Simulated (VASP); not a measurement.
Method: PBE GGA, VASP's PBE PAW potentials (set 64) (plane waves; VASP).

The input files of a VASP run:

KPOINTS:
```
Automatic mesh
0
Gamma
8 8 4
0 0 0
```

**POSCAR**
```
SnS2
1
    1.8498950655    -3.2041125291     0.0000000000
    1.8498950655     3.2041125291     0.0000000000
    0.0000000000    -0.0000000000     6.8041440780
Sn S
1 2
Direct
  0.0000000000   0.0000000000   0.0000000000
  0.3333330000   0.6666670000   0.2173677671
  0.6666670000   0.3333330000   0.7826322329
```

**INCAR**
```
# general
SYSTEM  = SnS2
PREC    = Accurate
ENCUT   = 480
LREAL   = .FALSE.
LASPH   = .TRUE.

# electronic loop
EDIFF   = 1E-7
NELM    = 100
ALGO    = Normal
LMAXMIX = 4

# smearing
ISMEAR  = 0
SIGMA   = 0.05

# functional
GGA     = PE

# ions
ISIF    = 2

# output
LWAVE   = .FALSE.
LCHARG  = .FALSE.
```

POTCAR, in this order: Sn_d S (PBE.64 set). Program: vasp_std.

The run wrote:

OSZICAR:
```
       N       E                     dE             d eps       ncg     rms          rms(c)
DAV:   1     0.198855201877E+03    0.19886E+03   -0.12006E+04  1195   0.162E+03
DAV:   2     0.882477763526E+01   -0.19003E+03   -0.18619E+03  1323   0.389E+02
DAV:   3    -0.130281863047E+02   -0.21853E+02   -0.21312E+02  1474   0.124E+02
DAV:   4    -0.137195953500E+02   -0.69141E+00   -0.69075E+00  1539   0.237E+01
DAV:   5    -0.137396452697E+02   -0.20050E-01   -0.20048E-01  1895   0.390E+00    0.813E+00
DAV:   6    -0.132453025324E+02    0.49434E+00   -0.12316E+00  1809   0.124E+01    0.597E+00
DAV:   7    -0.132227490046E+02    0.22554E-01   -0.29317E-01  1592   0.375E+00    0.192E+00
DAV:   8    -0.132220807855E+02    0.66822E-03   -0.27787E-02  1599   0.178E+00    0.621E-01
DAV:   9    -0.132225542917E+02   -0.47351E-03   -0.24612E-03  1556   0.426E-01    0.144E-01
DAV:  10    -0.132225556088E+02   -0.13171E-05   -0.32091E-04  1727   0.155E-01    0.783E-02
DAV:  11    -0.132226156752E+02   -0.60066E-04   -0.91864E-05  1398   0.637E-02    0.227E-02
DAV:  12    -0.132226151546E+02    0.52060E-06   -0.36347E-06  1732   0.147E-02    0.169E-02
DAV:  13    -0.132226173761E+02   -0.22215E-05   -0.47763E-06  1303   0.163E-02    0.493E-03
DAV:  14    -0.132226173515E+02    0.24603E-07   -0.24794E-07  1715   0.340E-03
   1 F= -.13222617E+02 E0= -.13222617E+02  d E =-.117995E-16
```

File OUTCAR:
```
------------------------ aborting loop because EDIFF is reached ----------------------------------------
  FORCE on cell =-STRESS in cart. coord.  units (eV):
  Direction    XX          YY          ZZ          XY          YZ          ZX
  --------------------------------------------------------------------------------------
  Total        0.0008273      0.0008273     -0.0196082      0.0000000      0.0000000      0.0000000
  in kB        0.0164335      0.0164335     -0.3894851      0.0000000      0.0000000      0.0000000
  external PRESSURE =      -0.1188727 kB  Pullay stress =       0.0000000 kB
  volume of cell :       80.66
      direct lattice vectors                 reciprocal lattice vectors
     1.849895065 -3.204112529  0.000000000     0.270285601 -0.156049451  0.000000000
     1.849895065  3.204112529  0.000000000     0.270285601  0.156049451  0.000000000
     0.000000000  0.000000000  6.804144078     0.000000000  0.000000000  0.146969257
  FREE ENERGIE OF THE ION-ELECTRON SYSTEM (eV)
  ---------------------------------------------------
  free  energy   TOTEN  =       -13.2226173515 eV

  energy  without entropy=      -13.2226173515  energy(sigma->0) =      -13.22261735
```
(Selected blocks of OUTCAR.)

Without a dispersion term in the relaxation, distances and binding between the weakly bound layers, chains or molecules are unreliable, and so is what depends on them.

The compound is SnS2 in the 1T layered structure. It was relaxed first, which changed the volume by +18 %.
